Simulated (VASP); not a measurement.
Data:

```
C
1.0
    1.23072    -2.13166     0.00000
    1.23072     2.13166     0.00000
    0.00000     0.00000     7.19296
C
4
Cartesian
  0.00000   0.00000   1.79824
  0.00000   0.00000   5.39472
  1.23072   0.71056   1.79824
  1.23072  -0.71056   5.39472
```

Computed with PBEsol GGA, VASP's PBE PAW potentials (set 64) (plane waves; VASP). Run with 600 eV cut-off, 24×24×8 Γ-centred mesh, Gaussian smearing of 0.050 eV, potentials C.

Without a dispersion term in the relaxation, distances and binding between the weakly bound layers, chains or molecules are unreliable, and so is what depends on them.

Each row applies one change to this cell, which was relaxed at other settings and keeps the small stress of the first row; at a fixed cut-off the stress holds a Pulay part, so it need not integrate to ΔE. Along this soft axis the mismatch is as large as the effect of the strain: ΔE is lowest at +1.5 to +2.0 %, while σzz passes through zero between -1.5 and -2.0 %, so these rows do not fix the equilibrium layer spacing. Stress is in GPa, positive when the cell is compressed.

```tsv
change	ΔE (meV/atom)	σxx	σyy	σzz	largest shear component, with its sign (GPa)	largest force (eV/Å)
none	0.0	-0.73	-0.73	-0.18	0.00	0.000
uniaxial strain of +0.5 % along z	0.0	-0.72	-0.72	-0.23	0.00	0.000
uniaxial strain of -0.5 % along z	0.0	-0.73	-0.73	-0.13	0.00	0.000
uniaxial strain of +1.0 % along z	0.0	-0.71	-0.71	-0.27	0.00	0.000
uniaxial strain of -1.0 % along z	0.1	-0.74	-0.74	-0.07	0.00	0.000
uniaxial strain of +1.5 % along z	-0.1	-0.70	-0.70	-0.31	0.00	0.000
uniaxial strain of -1.5 % along z	0.2	-0.75	-0.75	-0.01	0.00	0.000
uniaxial strain of +2.0 % along z	-0.1	-0.70	-0.70	-0.34	0.00	0.000
uniaxial strain of -2.0 % along z	0.3	-0.76	-0.76	0.06	0.00	0.000
uniaxial strain of +2.5 % along z	0.0	-0.69	-0.69	-0.37	0.00	0.000
uniaxial strain of -2.5 % along z	0.4	-0.78	-0.78	0.13	0.00	0.000
uniaxial strain of +3.0 % along z	0.0	-0.68	-0.68	-0.39	0.00	0.000
uniaxial strain of -3.0 % along z	0.6	-0.79	-0.79	0.21	0.00	0.000
```

Failed runs are left out, and for metals the shear rows, which the mesh's noise covers.

The compound is C in the graphite structure.
